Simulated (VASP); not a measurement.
Output of a VASP run:

File OUTCAR:
```
 ion  position               nearest neighbor table
   1  0.000  0.000  0.000-   4 3.25   5 3.25   4 3.25   5 3.25   4 3.25   5 3.25   2 3.79   3 3.79
                             3 3.79   2 3.79   2 3.79   3 3.79
   2  0.667  0.333  0.377-   4 2.62   5 2.63   5 2.63   5 2.63   3 3.12   3 3.12   3 3.12   1 3.79
                             1 3.79   1 3.79
   3  0.333  0.667  0.623-   5 2.62   4 2.63   4 2.63   4 2.63   2 3.12   2 3.12   2 3.12   1 3.79
                             1 3.79   1 3.79
   4  0.667  0.333  0.725-   2 2.62   3 2.63   3 2.63   3 2.63   1 3.25   1 3.25   1 3.25
   5  0.333  0.667  0.275-   3 2.62   2 2.63   2 2.63   2 2.63   1 3.25   1 3.25   1 3.25
  LATTYP: Found a hexagonal cell.
 ALAT       =     4.3524286781
 C/A-ratio  =     1.7283622354
 Subroutine PRICEL returns:
 Original cell was already a primitive cell.
 Subroutine GETGRP returns: Found 12 space group operations
The static configuration has the point symmetry D_3d.
The dynamic configuration has the point symmetry D_3d.
 Subroutine INISYM returns: Found 12 space group operations
 Subroutine IBZKPT returns following result:
 Found     84 irreducible k-points:

 Following reciprocal coordinates:
            Coordinates               Weight
  0.000000  0.000000  0.000000      1.000000
  0.090909 -0.000000  0.000000      6.000000
  0.181818 -0.000000  0.000000      6.000000
  0.272727 -0.000000  0.000000      6.000000
  0.363636 -0.000000  0.000000      6.000000
  0.454545 -0.000000  0.000000      6.000000
  0.090909  0.090909  0.000000      6.000000
  0.181818  0.090909  0.000000     12.000000
  0.272727  0.090909  0.000000     12.000000
  0.363636  0.090909  0.000000     12.000000
  0.454545  0.090909  0.000000      6.000000
  0.181818  0.181818  0.000000      6.000000
  0.272727  0.181818  0.000000     12.000000
  0.363636  0.181818  0.000000     12.000000
  0.272727  0.272727  0.000000      6.000000
  0.363636  0.272727  0.000000      6.000000
  0.000000  0.000000  0.166667      2.000000
  0.090909 -0.000000  0.166667      6.000000
  0.000000  0.090909  0.166667      6.000000
  0.181818 -0.000000  0.166667      6.000000
  0.000000  0.181818  0.166667      6.000000
  0.272727 -0.000000  0.166667      6.000000
  0.000000  0.272727  0.166667      6.000000
  0.363636 -0.000000  0.166667      6.000000
  0.000000  0.363636  0.166667      6.000000
  0.454545 -0.000000  0.166667      6.000000
  0.000000  0.454545  0.166667      6.000000
  0.090909  0.090909  0.166667     12.000000
  0.181818  0.090909  0.166667     12.000000
 -0.090909  0.272727  0.166667     12.000000
  0.272727  0.090909  0.166667     12.000000
 -0.090909  0.363636  0.166667     12.000000
  0.363636  0.090909  0.166667     12.000000
 -0.090909  0.454545  0.166667     12.000000
  0.454545  0.090909  0.166667     12.000000
  0.181818  0.181818  0.166667     12.000000
  0.272727  0.181818  0.166667     12.000000
 -0.181818  0.454545  0.166667     12.000000
  0.363636  0.181818  0.166667     12.000000
 -0.181818 -0.454545  0.166667     12.000000
   k-points           NKPTS =     84   k-points in BZ     NKDIM =     84   number of bands    NBANDS=     48
   number of dos      NEDOS =   1001   number of ions     NIONS =      5
   total plane-waves  NPLWV =  39200
   dimension x,y,z NGX =    28 NGY =   28 NGZ =   50
   dimension x,y,z NGXF=    56 NGYF=   56 NGZF=  100
   ions per type =               1   2   2
   PREC   = accura    normal or accurate (medium, high low for compatibility)
   ISTART =      0    job   : 0-new  1-cont  2-samecut
   ICHARG =      2    charge: 1-file 2-atom 10-const
   ISPIN  =      1    spin polarized calculation?
   LNONCOLLINEAR =      F non collinear calculations
   LSORBIT =      F    spin-orbit coupling
   INIWAV =      1    electr: 0-lowe 1-rand  2-diag
   ENCUT  =  400.0 eV  29.40 Ry    5.42 a.u.   7.10  7.10 12.27*2*pi/ulx,y,z
   NELM   =    100;   NELMIN=  2; NELMDL= -5     # of ELM steps
   EDIFF  = 0.1E-06   stopping-criterion for ELM
   LREAL  =      F    real-space projection
...
```

File OSZICAR:
```
       N       E                     dE             d eps       ncg     rms          rms(c)
DAV:   1     0.706020426217E+02    0.70602E+02   -0.70835E+03  8064   0.337E+02
DAV:   2    -0.188721376795E+02   -0.89474E+02   -0.84923E+02  9976   0.892E+01
DAV:   3    -0.230026475176E+02   -0.41305E+01   -0.40826E+01 10512   0.158E+01
DAV:   4    -0.230533379203E+02   -0.50690E-01   -0.50632E-01  9984   0.166E+00
DAV:   5    -0.230543143193E+02   -0.97640E-03   -0.97636E-03  9960   0.212E-01    0.641E+00
DAV:   6    -0.219250181931E+02    0.11293E+01   -0.63214E-01  9464   0.216E+00    0.387E+00
DAV:   7    -0.218196610190E+02    0.10536E+00   -0.31283E-01 10080   0.127E+00    0.185E+00
DAV:   8    -0.218124429865E+02    0.72180E-02   -0.26147E-02  9424   0.424E-01    0.225E-01
DAV:   9    -0.218117050997E+02    0.73789E-03   -0.25396E-03  9600   0.145E-01    0.113E-01
DAV:  10    -0.218117764993E+02   -0.71400E-04   -0.27185E-04  9896   0.409E-02    0.658E-02
DAV:  11    -0.218118307568E+02   -0.54257E-04   -0.97139E-05  9472   0.241E-02    0.334E-02
DAV:  12    -0.218118307443E+02    0.12520E-07   -0.26610E-06 10008   0.455E-03    0.134E-02
DAV:  13    -0.218118311787E+02   -0.43438E-06   -0.11000E-06  9416   0.279E-03    0.387E-03
DAV:  14    -0.218118312425E+02   -0.63846E-07   -0.12300E-07  9896   0.812E-04
   1 F= -.21811831E+02 E0= -.21811831E+02  d E =-.295912E-31
 imaginary and real dielectric function
```

**OUTCAR**
```
------------------------ aborting loop because EDIFF is reached ----------------------------------------
  FORCE on cell =-STRESS in cart. coord.  units (eV):
  Direction    XX          YY          ZZ          XY          YZ          ZX
  --------------------------------------------------------------------------------------
  Total       -0.0608130     -0.0608130      0.0286107      0.0000000      0.0000000      0.0000000
  in kB       -0.7894900     -0.7894902      0.3714308      0.0000000      0.0000000      0.0000000
  external PRESSURE =      -0.4025165 kB  Pullay stress =       0.0000000 kB
  volume of cell :      123.41
      direct lattice vectors                 reciprocal lattice vectors
     4.352428678  0.000000000  0.000000000     0.229756780  0.132650125  0.000000000
    -2.176214339  3.769314194  0.000000000     0.000000000  0.265300251  0.000000000
     0.000000000  0.000000000  7.522573360     0.000000000  0.000000000  0.132933233
 POSITION                                       TOTAL-FORCE (eV/Angst)
 -----------------------------------------------------------------------------------
      0.00000      0.00000      0.00000        -0.000000      0.000000     -0.000000
      2.17622      1.25644      2.83311        -0.000000      0.000000     -0.017496
     -0.00000      2.51288      4.68946        -0.000000     -0.000000      0.017496
      2.17622      1.25644      5.45679         0.000000     -0.000000     -0.009821
     -0.00000      2.51288      2.06578        -0.000000      0.000000      0.009821
 -----------------------------------------------------------------------------------
    total drift:                                0.000000      0.000000      0.000000
  FREE ENERGIE OF THE ION-ELECTRON SYSTEM (eV)
  ---------------------------------------------------
  free  energy   TOTEN  =       -21.8118312425 eV

  energy  without entropy=      -21.8118312425  energy(sigma->0) =      -21.81183124

 plasma frequency squared (from intraband transitions) (eV^2)
  --------------------------------------------------------------------------------------
       0.000      -0.000      -0.000
      -0.000       0.000      -0.000
      -0.000       0.000       0.000

 plasma frequency squared (from interband transitions, int dw w eps(2)(w)) (eV^2)
  --------------------------------------------------------------------------------------
     249.822       0.000      -0.000       0.000       0.000      -0.000
      -0.000      -0.000     249.822       0.000      -0.000      -0.000
       0.000       0.000      -0.000       0.000     249.677       0.000
```
(Selected blocks of OUTCAR.)

### POSCAR
```
Ba(MgP)2
1
    4.3524286781     0.0000000000     0.0000000000
   -2.1762143391     3.7693141941     0.0000000000
    0.0000000000     0.0000000000     7.5225733596
Ba Mg P
1 2 2
Direct
  0.0000000000   0.0000000000   0.0000000000
  0.6666670000   0.3333330000   0.3766144679
  0.3333330000   0.6666670000   0.6233855321
  0.6666670000   0.3333330000   0.7253891351
  0.3333330000   0.6666670000   0.2746108649
```

**Question.** Reconstruct the remaining input files.

**Answer.** This is not unique; one that fits is the input of the run itself, PBEsol GGA, plane waves, VASP's PBE PAW potentials (set 64).

KPOINTS:
```
Automatic mesh
0
gamma
 11 11 6
```

**INCAR**
```
SYSTEM = Ba(MgP)2
PREC = Accurate
ENCUT = 400
EDIFF = 1E-7
NELM = 100
ALGO = Normal
LREAL = .FALSE.
LASPH = .TRUE.
ISMEAR = 0
SIGMA = 0.01
GGA = PS
LMAXMIX = 4
LWAVE = .FALSE.
LCHARG = .FALSE.
LOPTICS = .TRUE.
NBANDS = 48
NEDOS = 1001
CSHIFT = 0.1
```

POTCAR, in this order: Ba_sv Mg P (PBE.64 set). Program: vasp_std.

The dielectric response may not be converged in the k-mesh; for small gaps it tends to come out too large.

The structure comes from a computed database's BaMg2P2 entry (P-3m1); how it stands against other phases isn't given here. It was relaxed first.
